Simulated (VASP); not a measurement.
# Si3Br in VASP: work function with PBE

Aim: the work function of Si3Br with PBE.

Everything below comes from runs of VASP 6.6.1. Logs are shortened: lines on timing, memory, paths and dates and some standing lists are left out, and cuts for length are marked.

### Step 1. The structure

The cell holds a slab with vacuum, 8 atoms: a = 3.867 Å, b = 3.867 Å, c = 25.604 Å, α = 90.00°, β = 90.00°, γ = 120.00°.

The cell was built by a generator and needn't be a form met in nature.

### Step 2. Work function, PBE

File INCAR:

```
SYSTEM = Si3Br
PREC = Accurate
ENCUT = 520
EDIFF = 1E-6
ISMEAR = 0
SIGMA = 0.03
LREAL = .FALSE.
LASPH = .TRUE.
NELM = 80
ALGO = Normal
ISIF = 2
LWAVE = .FALSE.
LCHARG = .TRUE.
LDIPOL = .TRUE.
IDIPOL = 3
DIPOL = 0.5 0.5 0.500
GGA = PE
LVHAR = .TRUE.
LVACPOTAV = .TRUE.
KPAR = 2
```

File KPOINTS:

```
regular mesh
0
G
  8 8 1
  0 0 0
```

File POSCAR:

```
Si3Br                                   
1.0
    3.8668983000      0.0000000000      0.0000000000
   -1.9334491000      3.3488322000      0.0000000000
    0.0000000000      0.0000000000     25.6039786400
  Si              Br            
     6     2
Direct
     0.0000000000000000    0.0000000000000000    0.3619942153266175
     0.6666669999999968    0.3333330000000032    0.3920314915943888
     0.6666669999999968    0.3333330000000032    0.4845535318666594
     0.3333330000000032    0.6666669999999968    0.5154464681333406
     0.3333330000000032    0.6666669999999968    0.6079685084056113
     0.0000000000000000    0.0000000000000000    0.6380057846733824
     0.0000000000000000    0.0000000000000000    0.7255988753969257
     0.0000000000000000    0.0000000000000000    0.2744011246030741
```

Potentials or basis: VASP PAW PBE potentials, release 64 (Si, Br).

Run with:

```console
cat potpaw_PBE.64/Si/POTCAR potpaw_PBE.64/Br/POTCAR > POTCAR
mpirun -np 2 vasp_std > vasp.out
```

OUTCAR:

```text
SYSTEM = Si3Br
   PREC = Accurate
   ENCUT = 520
   EDIFF = 1E-6
   ISMEAR = 0
   LREAL = .FALSE.
   LASPH = .TRUE.
   NELM = 80
   ISIF = 2
   GGA = PE

 ion  position               nearest neighbor table
   1  0.000  0.000  0.362-   8 2.24   2 2.36   2 2.36   2 2.36
   2  0.667  0.333  0.392-   1 2.36   1 2.36   1 2.36   3 2.37
   3  0.667  0.333  0.485-   4 2.37   4 2.37   4 2.37   2 2.37
   4  0.333  0.667  0.515-   3 2.37   3 2.37   3 2.37   5 2.37
   5  0.333  0.667  0.608-   6 2.36   6 2.36   6 2.36   4 2.37
   6  0.000  0.000  0.638-   7 2.24   5 2.36   5 2.36   5 2.36
   7  0.000  0.000  0.726-   6 2.24
   8  0.000  0.000  0.274-   1 2.24

  LATTYP: Found a hexagonal cell.
 ALAT       =     3.8668983000
 C/A-ratio  =     6.6213219624

  Lattice vectors:

 A1 = (   3.8668983000,   0.0000000000,   0.0000000000)
 A2 = (  -1.9334491000,   3.3488322000,   0.0000000000)
 A3 = (   0.0000000000,   0.0000000000,  25.6039786400)

Analysis of symmetry for initial positions (statically):
=====================================================================
 Subroutine PRICEL returns:
 Original cell was already a primitive cell.

 Routine SETGRP: Setting up the symmetry group for a
 hexagonal supercell.

 Subroutine GETGRP returns: Found 12 space group operations
 (whereof 12 operations were pure point group operations)
 out of a pool of 24 trial point group operations.

The static configuration has the point symmetry D_3d.

Analysis of symmetry for dynamics (positions and initial velocities):
=====================================================================
 Subroutine PRICEL returns:
 Original cell was already a primitive cell.

 Routine SETGRP: Setting up the symmetry group for a
 hexagonal supercell.

 Subroutine GETGRP returns: Found 12 space group operations
 (whereof 12 operations were pure point group operations)
 out of a pool of 24 trial point group operations.

The dynamic configuration has the point symmetry D_3d.

 Subroutine INISYM returns: Found 12 space group operations
 (whereof 12 operations are pure point group operations),
 and found     1 'primitive' translations

----------------------------------------------------------------------------------------

                                     Primitive cell

  volume of cell :     331.5611

  direct lattice vectors                    reciprocal lattice vectors
     3.866898300  0.000000000  0.000000000     0.258605198  0.149305775  0.000000000
    -1.933449100  3.348832200  0.000000000     0.000000000  0.298611558  0.000000000
     0.000000000  0.000000000 25.603978640     0.000000000  0.000000000  0.039056430

  length of vectors
     3.866898300  3.866898308 25.603978640     0.298611558  0.298611558  0.039056430

  position of ions in fractional coordinates (direct lattice)
     0.000000000  0.000000000  0.361994215
     0.666667000  0.333333000  0.392031492
     0.666667000  0.333333000  0.484553532
     0.333333000  0.666667000  0.515446468
     0.333333000  0.666667000  0.607968508
     0.000000000  0.000000000  0.638005785
     0.000000000  0.000000000  0.725598875
     0.000000000  0.000000000  0.274401125

  ion indices of the primitive-cell ions
   primitive index   ion index
                 1           1
                 2           2
                 3           3
                 4           4
                 5           5
                 6           6
                 7           7
                 8           8

----------------------------------------------------------------------------------------

 KPOINTS: regular mesh

Automatic generation of k-mesh.
 Grid dimensions read from file:
 generate k-points for:    8    8    1

 Generating k-lattice:

  Cartesian coordinates                     Fractional coordinates (reciprocal lattice)
     0.032325650  0.018663222  0.000000000     0.125000000 -0.000000000  0.000000000
     0.000000000  0.037326445  0.000000000     0.000000000  0.125000000  0.000000000
     0.000000000  0.000000000  0.039056430     0.000000000  0.000000000  1.000000000

  Length of vectors
     0.037326445  0.037326445  0.039056430

  Shift w.r.t. Gamma in fractional coordinates (k-lattice)
     0.000000000  0.000000000  0.000000000

 Subroutine IBZKPT returns following result:
 ===========================================

 Found     10 irreducible k-points:

 Following reciprocal coordinates:
            Coordinates               Weight
  0.000000  0.000000  0.000000      1.000000
  0.125000 -0.000000  0.000000      6.000000
  0.250000 -0.000000  0.000000      6.000000
  0.375000  0.000000  0.000000      6.000000
  0.500000 -0.000000  0.000000      3.000000
  0.125000  0.125000  0.000000      6.000000
  0.250000  0.125000  0.000000     12.000000
  0.375000  0.125000  0.000000     12.000000
  0.250000  0.250000  0.000000      6.000000
  0.375000  0.250000  0.000000      6.000000
   k-points           NKPTS =     10   k-points in BZ     NKDIM =     10   number of bands    NBANDS=     24
   number of dos      NEDOS =    301   number of ions     NIONS =      8
   total plane-waves  NPLWV = 172800
   dimension x,y,z NGX =    30 NGY =   30 NGZ =  192
   dimension x,y,z NGXF=    60 NGYF=   60 NGZF=  384
   ions per type =               6   2
   NGX,Y,Z   is equivalent  to a cutoff of  12.90, 12.90, 12.47 a.u.
   NGXF,Y,Z  is equivalent  to a cutoff of  25.80, 25.80, 24.93 a.u.
 SYSTEM =  Si3Br
   PREC   = accura    normal or accurate (medium, high low for compatibility)
   ISTART =      0    job   : 0-new  1-cont  2-samecut
   ICHARG =      2    charge: 1-file 2-atom 10-const
   ISPIN  =      1    spin polarized calculation?
   LNONCOLLINEAR =      F non collinear calculations
   LSORBIT =      F    spin-orbit coupling
   LASPH  =      T    aspherical Exc in radial PAW
   ENCUT  =  520.0 eV  38.22 Ry    6.18 a.u.   7.19  7.19 47.61*2*pi/ulx,y,z
   NELM   =     80;   NELMIN=  2; NELMDL= -5     # of ELM steps
   EDIFF  = 0.1E-05   stopping-criterion for ELM
   LREAL  =      F    real-space projection
   EDIFFG = 0.1E-04   stopping-criterion for IOM
   NSW    =      0    number of steps for IOM
   IBRION =     -1    ionic relax: 0-MD 1-quasi-New 2-CG
   NFREE  =      0    steps in history (QN), initial steepest desc. (CG)
   ISIF   =      2    stress and relaxation
   ISYM   =      2    0-nonsym 1-usesym 2-fastsym
   POTIM  = 0.5000    time-step for ionic-motion
   TEBEG  =    0.0;   TEEND  =   0.0 temperature during run
   PSTRESS=    0.0 pullay stress
   NELECT =      38.0000    total number of electrons
   NUPDOWN=      -1.0000    fix difference up-down
   EMIN   =  10.00;   EMAX   =-10.00  energy-range for DOS
   EFERMI =   0.00;   METHOD = LEGACY
   ISMEAR =     0;   SIGMA  =   0.03  broadening in eV -4-tet -1-fermi 0-gaus
   EFERMI_NEDOS =   21; number of points for ismear=-14 and -15
   IALGO  =     38    algorithm
   IMIX   =      4    mixing-type and parameters
     AMIX     =   0.40;   BMIX     =  1.00
     AMIX_MAG =   1.60;   BMIX_MAG =  1.00
  volume/ion in A,a.u.               =      41.45       279.69
  Fermi-wavevector in a.u.,A,eV,Ry     =   0.795209  1.502728  8.603753  0.632358
  Thomas-Fermi vector in A             =   1.901493
   LORBIT       =      0    0 simple, 1 ext, 2 COOP (PROOUT), +10 PAW based schemes
   GGA     = PE    functional components
   LHFCALC =     F    Hartree Fock is set to
   AEXX    =    0.0000 exact exchange contribution
   IVDW    =     0    specifies the selected vdW correction
   LEPSILON=     F    determine dielectric tensor
   LRPA    =     F    only Hartree local field effects (RPA)
 non-spin polarized calculation
 Gauss-broadening in eV      SIGMA  =   0.03
  energy-cutoff  :      520.00
  volume of cell :      331.56
 maximum number of plane-waves:      8967
 NGX is ok and might be reduce to    30
   NGX = 15   NGY = 15   NGZ = 95

 number of electron      37.9999999 magnetization

 dipolmoment           0.000000      0.000000     -0.000000 electrons x Angstroem

 Free energy of the ion-electron system (eV)
  ---------------------------------------------------
  ext. energy  EPLUGINS =         0.00000000
  ---------------------------------------------------
  free energy    TOTEN  =       -37.54633946 eV

  energy without entropy =      -37.54633946  energy(sigma->0) =      -37.54633946

 E-fermi :   0.0277     XC(G=0):  -5.3559

 val. band max:       -0.1200701196   @ k =   0.0000   0.0000   0.0000
 cond. band min:       0.7845937693   @ k =   0.5000  -0.0000   0.0000
 fundamental gap:      0.9046638889
 Fermi energy:         0.0277348153

 k-point     1 :       0.0000    0.0000    0.0000
  band No.  band energies     occupation
      1     -15.2892      2.00000
      2     -15.2889      2.00000
      3     -11.6854      2.00000
      4     -10.9023      2.00000
      5     -10.0434      2.00000
      6      -6.4789      2.00000
[... 16 lines left out ...]
     23       2.8213      0.00000
     24       2.8316      0.00000

 k-point     2 :       0.1250   -0.0000    0.0000
  band No.  band energies     occupation
      1     -15.2451      2.00000
      2     -15.2449      2.00000
      3     -11.5111      2.00000
      4     -10.7357      2.00000
      5      -9.8744      2.00000
      6      -6.4202      2.00000
[... 16 lines left out ...]
     23       2.6159      0.00000
     24       3.2150      0.00000
[... 187 lines left out ...]
     23       3.6235      0.00000
     24       4.0193      0.00000

 k-point    10 :       0.3750    0.2500    0.0000
  band No.  band energies     occupation
      1     -14.9391      2.00000
      2     -14.9391      2.00000
      3      -9.0596      2.00000
      4      -8.7267      2.00000
      5      -7.9309      2.00000
      6      -7.7429      2.00000
[... 16 lines left out ...]
     23       3.3990      0.00000
     24       4.1866      0.00000

------------------------ aborting loop because EDIFF is reached ----------------------------------------

  FORCE on cell =-STRESS in cart. coord.  units (eV):
  Direction    XX          YY          ZZ          XY          YZ          ZX
  --------------------------------------------------------------------------------------
  -------------------------------------------------------------------------------------
  Total        1.5100233      1.5100233     -0.0200807      0.0000000     -0.0000000     -0.0000000
  in kB        7.2967695      7.2967696     -0.0970344      0.0000001     -0.0000000     -0.0000000
  external PRESSURE =       4.8321682 kB  Pullay stress =       0.0000000 kB

 VOLUME and BASIS-vectors are now :
 -----------------------------------------------------------------------------
  energy-cutoff  :      520.00
  volume of cell :      331.56
      direct lattice vectors                 reciprocal lattice vectors
     3.866898300  0.000000000  0.000000000     0.258605198  0.149305775  0.000000000
    -1.933449100  3.348832200  0.000000000     0.000000000  0.298611558  0.000000000
     0.000000000  0.000000000 25.603978640     0.000000000  0.000000000  0.039056430

 POSITION                                       TOTAL-FORCE (eV/Angst)
 -----------------------------------------------------------------------------------
      0.00000      0.00000      9.26849        -0.000000     -0.000000     -0.004217
      1.93345      1.11628     10.03757        -0.000000     -0.000000      0.004126
      1.93345      1.11628     12.40650         0.000000      0.000000      0.000491
     -0.00000      2.23256     13.19748         0.000000     -0.000000     -0.000491
     -0.00000      2.23256     15.56641         0.000000      0.000000     -0.004126
      0.00000      0.00000     16.33549         0.000000      0.000000      0.004217
      0.00000      0.00000     18.57822         0.000000     -0.000000     -0.001037
      0.00000      0.00000      7.02576         0.000000      0.000000      0.001037
 -----------------------------------------------------------------------------------
    total drift:                                0.000000      0.000000      0.000000

  FREE ENERGIE OF THE ION-ELECTRON SYSTEM (eV)
  ---------------------------------------------------
  free  energy   TOTEN  =       -37.5463394610 eV

  energy  without entropy=      -37.5463394610  energy(sigma->0) =      -37.54633946

 vacuum level on the upper side and lower side of the slab         5.221         5.221
```

Wall time 87 s (2 MPI ranks of Intel Xeon Platinum 8488C (Sapphire Rapids), shared host); peak memory 0.4 GiB.

What came out:

* Free energy: -37.5463 eV
* Largest force: 0.004 eV/Å
* Band gap on the k mesh: 0.90 eV, indirect (least direct gap 1.46 eV)
* Ionisation potential of the upper face: 5.34 eV

Forces on the atoms (eV/Å):
```
Si   0.000  0.000 -0.004
Si   0.000  0.000  0.004
Si   0.000  0.000  0.000
Si   0.000  0.000  0.000
Si   0.000  0.000 -0.004
Si   0.000  0.000  0.004
Br   0.000  0.000 -0.001
Br   0.000  0.000  0.001
```
